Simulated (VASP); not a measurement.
Given:

```
Mg
1.0
    3.17202     0.00000     0.00000
   -1.58601     2.74705     0.00000
    0.00000     0.00000     5.14120
Mg
2
Direct
  0.33881   0.66094   0.25991
  0.66119   0.33905   0.74009
```

Method: PBE GGA, VASP's PBE PAW potentials (set 64) (plane waves; VASP 6.6.1). Settings: 300 eV cut-off, 10×10×5 Γ-centred mesh, Gaussian smearing of 0.27 eV, potentials Mg.

### Question
Give the force on each atom (eV/Å).

### Answer

```tsv
atom	Fx	Fy	Fz
Mg1	-0.043	0.025	-0.306
Mg2	0.043	-0.025	0.306
```

### Question
Give the stress tensor in GPa (positive for a compressed cell).

### Answer

```
 0.76  -0.18   0.08
-0.18   0.55  -0.05
 0.08  -0.05   1.85
```
The pressure is its mean diagonal, 1.05 GPa.

The structure comes from a computed database's Mg entry; how it stands against other phases isn't given here. The cell was not relaxed at this level, atoms are displaced from their ideal sites.
